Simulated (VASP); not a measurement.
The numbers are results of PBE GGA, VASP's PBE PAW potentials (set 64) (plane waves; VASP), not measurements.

A VASP calculation is set up with these files.

INCAR:
```
LCHARG = F
NELM = 100   ! most electronic steps
LMAXMIX = 6
MAGMOM = 4.0 4.0
LORBIT = 11
LASPH = T
ALGO = Normal
ISIF = 2   ! forces and stress, cell fixed
PREC = Accurate
SYSTEM = Ho
SIGMA = 0.2   ! width (eV)
ISPIN = 2
EDIFF = 1E-6
ENCUT = 300   ! plane-wave cut-off (eV)
ISMEAR = 0
LWAVE = F
LREAL = F   ! projection in real space or not
GGA = PE
```

File KPOINTS:
```
Automatic
0
gamma
7 7 4
0 0 0
```

File POSCAR:
```
Ho
1
    1.7900000000    -3.1003710000     0.0000000000
    1.7900000000     3.1003710000     0.0000000000
    0.0000000000     0.0000000000     5.6200000000
Ho
2
Direct
  0.3333330000   0.6666670000   0.2500000000
  0.6666670000   0.3333330000   0.7500000000
```

POTCAR, in this order: Ho (PBE.64 set). Program: vasp_std.

At this cut-off the stress carries a Pulay error, which pulls relaxed volumes low.

Question: Estimate the energy per atom (σ→0), cell moment, pressure, band gap (on the k-mesh).

Answer: 
The energy per atom (σ→0) comes out as -6.433 eV/atom and the cell moment comes out as 7.41 μB. The band gap (on the k-mesh) is none (metal, semimetal or under 0.01 eV) and the pressure comes out as 1.69 GPa.

OSZICAR:
```
...
DAV:  16    -0.129569964347E+02    0.91946E-03   -0.25454E-03  4300   0.745E-01    0.435E-01
DAV:  17    -0.129579510987E+02   -0.95466E-03   -0.10643E-03  4727   0.271E-01    0.320E-01
DAV:  18    -0.129579175580E+02    0.33541E-04   -0.13045E-04  5011   0.176E-01    0.145E-01
DAV:  19    -0.129579159239E+02    0.16341E-05   -0.47786E-05  5062   0.103E-01    0.730E-02
DAV:  20    -0.129579185474E+02   -0.26235E-05   -0.32260E-05  3724   0.391E-02    0.327E-02
DAV:  21    -0.129579228743E+02   -0.43269E-05   -0.71173E-06  3655   0.357E-02    0.961E-03
DAV:  22    -0.129579221988E+02    0.67553E-06   -0.25230E-06  2560   0.125E-02
   1 F= -.12957922E+02 E0= -.12865116E+02  d E =-.185612E+00  mag=     7.4073
```

The structure is a typed hcp Ho crystal, run as a collinear ferromagnet. The 4f electrons are in the valence, and plain PBE without a U leaves partly filled 4f bands at the Fermi level, a known failure for localised 4f shells. Without spin–orbit coupling, the moment is the spin part only and leaves out Ho's large orbital moment. The cell was not relaxed at this level.
